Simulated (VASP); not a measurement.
**KH (zincblende), PBEsol relaxation of cell and atoms: the unnamed code's output and VASP's**

Start cell

```
K H
1.0
     0.00000    3.10423    3.10423
     3.10423    0.00000    3.10423
     3.10423    3.10423    0.00000
K H
1 1
Direct
  0.00000 0.00000 0.00000
  0.25000 0.25000 0.25000
```

The unnamed code printed

```
basis re-selected at this cell: Δ(F+E_penalty+E_count) = +3.146e-4 eV, ΔP = -0.006 GPa vs the last step (what re-selecting the basis moved, of the pressure what is left beyond the Pulay correction that the steps carried, after the strain that the cell walked since its last selection, with what the two solves' SCF thresholds leave and, on support functions, any second-order correction that the steps lacked; it is no measure of the basis error at this ecutwfc). This SCF's stress stands 4.39e-3 GPa from its target on what of the cell is left free (relax.cell.stress_tol is 5.00e-2 GPa) and its largest allowed force component is 4.14e-17 eV/Å (relax.f_tol is 5.00e-3 eV/Å): within both
SCF converged after 5 iterations
Free energy (F): -1531.918916 eV
Harris-Foulkes:  -1531.918916 eV  (|F-HF|=2.27e-13)
Internal energy: -1531.918916 eV  (E = F + TS)
E sigma→0 (E₀):  -1531.918916 eV
Fermi energy:    2.213745 eV
--- Per-component energies (eV) ---
  E_band       = -130.043067
  E_kinetic    = 266.298677
  E_local      = -693.990239  (includes V_loc(G=0)·N_el)
  E_nonlocal   = 14.899972
  E_hartree    = 243.592407
  E_xc         = -141.835252
  E_vxc        = -174.526088  (∫ρ·V_xc dr)
  E_paw        = -762.204877  (= ΣΔE_a)
  E_vpaw       = -29.909154  (= ΣTr[D̂ρ^β])
  E_aug_tail   = -0.001039  (compensation charges beyond the density's cutoff)
  E_ewald      = -458.786450
  E_core_change = 0.107885  (= ΣΔE_core)
  E_smearing   = -0.000000  (= −TS)
  E_closure    = 0.000000  (closes the sum)
  Σ components = -1531.918916   (vs F -1531.918916, Δ=0.00e0)
--- Forces (eV/Å), atoms counted from 1 ---
  atom   1  K     -0.00000000     0.00000000    -0.00000000
  atom   2  H     -0.00000000     0.00000000     0.00000000
  max |Σ_I F_I| component: 8.38e-17 eV/Å
--- Stress (GPa, compression-positive) ---
        0.004386       0.000000       0.000000
        0.000000       0.004386      -0.000000
        0.000000      -0.000000       0.004386
  P = ⅓ Tr σ = 0.0044 GPa (0.044 kbar)
--- Relaxed structure (3 steps of the walk, 3 accepted, 1 SCFs on fresh bases) ---
  F+E_penalty+E_count = -1531.91891574 eV   max|allowed force component| = 4.138e-17 eV/Å   (the final SCF, on the basis selected at the relaxed cell)
  cell:  # Å, volume = 57.4886 Å³
    - [-8.088903102221748e-34, 3.063259901546487, 3.063259901546487]
    - [3.063259901546487, -1.464919459457481e-34, 3.063259901546487]
    - [3.063259901546487, 3.063259901546487, -1.0190744065791178e-33]
  atoms:
    - { symbol: K, position: [1.3545867064443054e-33, -1.8302431071804737e-33, -1.809562394104988e-33] }
    - { symbol: H, position: [0.25, 0.25, 0.25] }
```

Datasets and cutoffs are each program's own. VASP's cell holds 10 valence electrons and the unnamed code's 10.

Task: What does VASP give for the same cell and level of theory?

Result: relaxed cell vector lengths 4.333, 4.333, 4.333 Å; relaxed cell volume 57.54 Å³.

From OUTCAR

```
k-points           NKPTS =     16   k-points in BZ     NKDIM =     16   number of bands    NBANDS=     12

   NELECT =      10.0000    total number of electrons

   dimension x,y,z NGX =    36 NGY =   36 NGZ =   36
   dimension x,y,z NGXF=    72 NGYF=   72 NGZF=   72

  energy-cutoff  :      600.00
  volume of cell :       57.54
      direct lattice vectors                 reciprocal lattice vectors
     0.000000000  3.064150727  3.064150727    -0.163177351  0.163177351  0.163177351
     3.064150727  0.000000000  3.064150727     0.163177351 -0.163177351  0.163177351
     3.064150727  3.064150727  0.000000000     0.163177351  0.163177351 -0.163177351

 k-points in reciprocal lattice and weights: KPOINTS created by Atomic Simulation Env
   0.00000000  0.00000000  0.00000000       0.005
   0.16666667  0.00000000  0.00000000       0.037
   0.33333333  0.00000000  0.00000000       0.037
   0.50000000  0.00000000  0.00000000       0.019
   0.16666667  0.16666667  0.00000000       0.028
   0.33333333  0.16666667  0.00000000       0.111
   0.50000000  0.16666667  0.00000000       0.111
  -0.33333333  0.16666667  0.00000000       0.111
   ...

 E-fermi :  -1.5562

 k-point     1 :       0.0000    0.0000    0.0000
  band No.  band energies     occupation
      1     -31.0304      2.00000
      2     -14.5257      2.00000
      3     -14.5257      2.00000
      4     -14.5257      2.00000
      5      -3.6403      2.00000
      6       3.7455      0.00000
      7       4.9444      0.00000
      8       4.9444      0.00000
      9       4.9444      0.00000
     10       6.6734      0.00000
     11       6.6734      0.00000
     12      10.7436      0.00000

 k-point     2 :       0.1667    0.0000    0.0000
  band No.  band energies     occupation
      1     -31.0271      2.00000
      2     -14.5712      2.00000
      3     -14.5312      2.00000
      4     -14.5312      2.00000
      5      -3.3619      2.00000
      6       2.7436      0.00000
      7       5.0792      0.00000
      8       5.0792      0.00000
      9       6.0302      0.00000
     10       6.4512      0.00000
     11       6.4512      0.00000
     12       9.4617      0.00000

 k-point     3 :       0.3333    0.0000    0.0000
  band No.  band energies     occupation
      1     -31.0206      2.00000
      2     -14.6597      2.00000
      3     -14.5422      2.00000
      4     -14.5422      2.00000
      5      -2.7438      2.00000
      6       1.8352      0.00000
      7       5.0004      0.00000
      8       5.0004      0.00000
      9       6.3363      0.00000
     10       6.8358      0.00000
     11       6.8358      0.00000
     12       8.5016      0.00000

 k-point     4 :       0.5000    0.0000    0.0000
  band No.  band energies     occupation
      1     -31.0173      2.00000
      2     -14.7028      2.00000
      3     -14.5477      2.00000
      4     -14.5477      2.00000
      5      -2.3933      2.00000
      6       1.5270      0.00000
      7       4.8491      0.00000
      8       4.8491      0.00000
      9       6.0738      0.00000
     10       7.5721      0.00000
     11       7.5721      0.00000
     12       7.8389      0.00000

 k-point     5 :       0.1667    0.1667    0.0000
  band No.  band energies     occupation
      1     -31.0260      2.00000
      2     -14.5712      2.00000
      3     -14.5405      2.00000
      4     -14.5405      2.00000
      5      -3.2696      2.00000
      6       2.5872      0.00000
      7       5.1103      0.00000
      8       5.1103      0.00000
      9       5.5592      0.00000
     10       6.6050      0.00000
     11       6.8853      0.00000
     12      10.2971      0.00000

 k-point     6 :       0.3333    0.1667    0.0000
  band No.  band energies     occupation
      1     -31.0206      2.00000
      2     -14.6356      2.00000
      3     -14.5548      2.00000
      4     -14.5533      2.00000
      5      -2.7632      2.00000
      6       1.9675      0.00000
      7       4.4401      0.00000
      8       5.2127      0.00000
      9       5.8769      0.00000
     10       7.1860      0.00000
     11       7.5259      0.00000
     12       8.7332      0.00000

 k-point     7 :       0.5000    0.1667    0.0000
  band No.  band energies     occupation
      1     -31.0163      2.00000
      2     -14.6849      2.00000
      3     -14.5740      2.00000
      4     -14.5569      2.00000
      5      -2.3109      2.00000
      6       1.7365      0.00000
      7       3.8135      0.00000
      8       5.1004      0.00000
      9       6.5148      0.00000
     10       7.4907      0.00000
     11       7.6043      0.00000
     12       8.0323      0.00000

 ...

  Total        0.0059986      0.0059986      0.0059986      0.0000000      0.0000000      0.0000000
  in kB        0.1670315      0.1670315      0.1670315      0.0000000      0.0000000      0.0000000
  external PRESSURE =       0.1670315 kB  Pullay stress =       0.0000000 kB

 POSITION                                       TOTAL-FORCE (eV/Angst)
 -----------------------------------------------------------------------------------
      0.00000      0.00000      0.00000         0.000000      0.000000      0.000000
      1.53208      1.53208      1.53208        -0.000000     -0.000000     -0.000000
 -----------------------------------------------------------------------------------
    total drift:                               -0.000000     -0.000000     -0.000000

  FREE ENERGIE OF THE ION-ELECTRON SYSTEM (eV)
  ---------------------------------------------------
  free  energy   TOTEN  =        -4.6690210315 eV

  energy  without entropy=       -4.6690210315  energy(sigma->0) =       -4.66902103
```

Run time: the PBEsol relaxation behind this (2 atoms in its input) took 7.3 s of wall time on one MPI rank of Intel Xeon 6975P-C. The command was `mpirun -np 1 vasp_std`. The host was shared, so the time is rough.
